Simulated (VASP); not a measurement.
Level of theory: optB86b-vdW, VASP's PBE PAW potentials (set 64) (plane waves; VASP).

Input for VASP

File POSCAR:
```
YN
1
    0.0000000000     2.4400000000     2.4400000000
    2.4400000000     0.0000000000     2.4400000000
    2.4400000000     2.4400000000     0.0000000000
Y N
1 1
Direct
  0.0000000000   0.0000000000   0.0000000000
  0.5000000000   0.5000000000   0.5000000000
```

INCAR:
```
! general
SYSTEM  =YN
PREC    =Accurate
ENCUT   =520   ! plane-wave cut-off (eV)
LREAL   =.FALSE.
LASPH   =.TRUE.
ICHARG  =11   ! fixed density

! electronic loop
EDIFF   =1E-7   ! SCF stop (eV)
NELM    =100   ! most electronic steps
ALGO    =Normal
LMAXMIX =4   ! l cut-off of mixed one-centre charges

! smearing
ISMEAR  =0
SIGMA   =0.05   ! width (eV)

! functional
GGA     =MK
LUSE_VDW=.TRUE.
AGGAC   =0.0
PARAM1  =0.1234
PARAM2  =1.0

! output
LWAVE   =.FALSE.
LCHARG  =.FALSE.
LORBIT  =11   ! lm-projected
```

### KPOINTS
```
k-points along high-symmetry lines
15
Line-mode
Reciprocal
  0.000000   0.000000   0.000000 ! GAMMA
  0.500000   0.000000   0.500000 ! X

  0.500000   0.000000   0.500000 ! X
  0.625000   0.250000   0.625000 ! U

  0.375000   0.375000   0.750000 ! K
  0.000000   0.000000   0.000000 ! GAMMA

  0.000000   0.000000   0.000000 ! GAMMA
  0.500000   0.500000   0.500000 ! L

  0.500000   0.500000   0.500000 ! L
  0.500000   0.250000   0.750000 ! W

  0.500000   0.250000   0.750000 ! W
  0.500000   0.000000   0.500000 ! X
```

POTCAR, in this order: Y_sv N (PBE.64 set). Program: vasp_std. Read from the step before: CHGCAR.

Output of the run:

### OSZICAR
```
       N       E                     dE             d eps       ncg     rms          rms(c)
DAV:   1     0.535522034506E+02    0.53552E+02   -0.88393E+03  2168   0.134E+03
DAV:   2    -0.923332315343E+01   -0.62786E+02   -0.58134E+02  2656   0.246E+02
DAV:   3    -0.124027123605E+02   -0.31694E+01   -0.30539E+01  3004   0.450E+01
DAV:   4    -0.125195962255E+02   -0.11688E+00   -0.11603E+00  2916   0.771E+00
DAV:   5    -0.125219229465E+02   -0.23267E-02   -0.23262E-02  2868   0.885E-01
DAV:   6    -0.125219696671E+02   -0.46721E-04   -0.46720E-04  2952   0.907E-02
DAV:   7    -0.125219705128E+02   -0.84572E-06   -0.84598E-06  2788   0.102E-02
DAV:   8    -0.125219705286E+02   -0.15860E-07   -0.15366E-07  1968   0.113E-03
   1 F= -.12521971E+02 E0= -.12521903E+02  d E =-.135244E-03
```

### OUTCAR
```
 val. band max:        4.1039542957   @ k =   0.0000   0.0000   0.0000

 cond. band min:       4.2830726561   @ k =   0.5000   0.0000   0.5000



 k-point     1 :       0.0000    0.0000    0.0000
  band No.  band energies     occupation
      1     -36.6861      2.00000
      2     -16.3377      2.00000
      3     -16.3377      2.00000
      4     -16.3377      2.00000
      5      -8.7631      2.00000
      6       4.1040      1.99346
      7       4.1040      1.99346
      8       4.1040      1.99346
      9       7.2387      0.00000
     10       7.2387      0.00000
     11       7.2387      0.00000
     12       8.3843      0.00000

 k-point     2 :       0.0357    0.0000    0.0357
  band No.  band energies     occupation
      1     -36.6841      2.00000
      2     -16.3546      2.00000
      3     -16.3420      2.00000
      4     -16.3420      2.00000
      5      -8.7323      2.00000
      6       3.9218      2.00000
      7       4.0733      1.99966
      8       4.0733      1.99966
      9       7.1759      0.00000
     10       7.3238      0.00000
     11       7.3238      0.00000
     12       8.4749      0.00000

 k-point     3 :       0.0714    0.0000    0.0714
  band No.  band energies     occupation
      1     -36.6781      2.00000
      2     -16.4030      2.00000
      3     -16.3544      2.00000
      4     -16.3544      2.00000
      5      -8.6445      2.00000
      6       3.4735      2.00000
      7       3.9931      2.00000
      8       3.9931      2.00000
      9       6.9993      0.00000
     10       7.5655      0.00000
     11       7.5655      0.00000
     12       8.6405      0.00000

 k-point     4 :       0.1071    0.0000    0.1071
  band No.  band energies     occupation
      1     -36.6685      2.00000
      2     -16.4772      2.00000
      3     -16.3744      2.00000
      4     -16.3744      2.00000
      5      -8.5136      2.00000
      6       2.9260      2.00000
      7       3.8892      2.00000
...
```

The density is held fixed in this step, so its total energy and stress have no physical meaning.

The compound is YN in the rock salt structure. The cell was not relaxed at this level.
